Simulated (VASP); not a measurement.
F on the O site in a 72-atom supercell of SnO₂ (space group P4_2/mnm). Level of theory: HSE06 screened hybrid, VASP's PBE PAW potentials (set 64) (plane waves; VASP). Run with PREC = Normal, LREAL = Auto, EDIFF = 1E-5, 400 eV cut-off, 1×1×1 Γ-centred mesh, Gaussian smearing of 0.050 eV, potentials Sn O F.

The supercell is sampled at Γ alone, which is coarse: total energies, pressure and levels can be off, energies of defects by several tenths of an eV. Unless said otherwise, spin-orbit coupling is left out, though it shifts the bands of the heavy elements here. Only the neutral defect cell, with its odd electron count, ran with spin.

The cell is small, and no image-charge or alignment corrections are applied, so charged states are rough. Cells without a magnetic element ran without spin where the electron count is even or the host is a metal, so triplet states are missed. The geometries are those relaxed with PBE.

| charge q | E(defect, q) − E(host) (eV) |
|---|---|
| +1 | -1.986 |
| 0 | 2.502 |

In the host supercell the valence-band maximum lies at 2.340 eV and the gap is 2.36 eV.

Q: With the elements' solids or diatomic molecules as reservoirs (μ(F) = -3.250 eV, μ(O) = -7.001 eV), what is the formation energy of the neutral defect?

A: E_f = 2.502 − (-3.250) + (-7.001) = -1.25 eV.

Q: Which of these charge states are stable as the Fermi level moves from the valence to the conduction band, and where are the transition levels above the valence-band maximum?

A: With E_f(q) = E(q) − E(host) + q(E_VBM + E_F) + const, the lowest state runs +1 → 0, with ε(+1/0) = 2.15 eV. This is no sign of a deep level: in the neutral cell the extra electron is spread over all the Sn atoms, as in a conduction-band state, so F is a shallow donor, and the level's distance from the band edge is within the error of the small, uncorrected cell. Negative states are not part of this set.

Runs of the series that failed, ran out of time, didn't relax or are held back are left out.

The cell's shape comes from a PBE relaxation. The neutral defect's total moment is imposed (NUPDOWN = 1), so this need not be the lowest spin state.
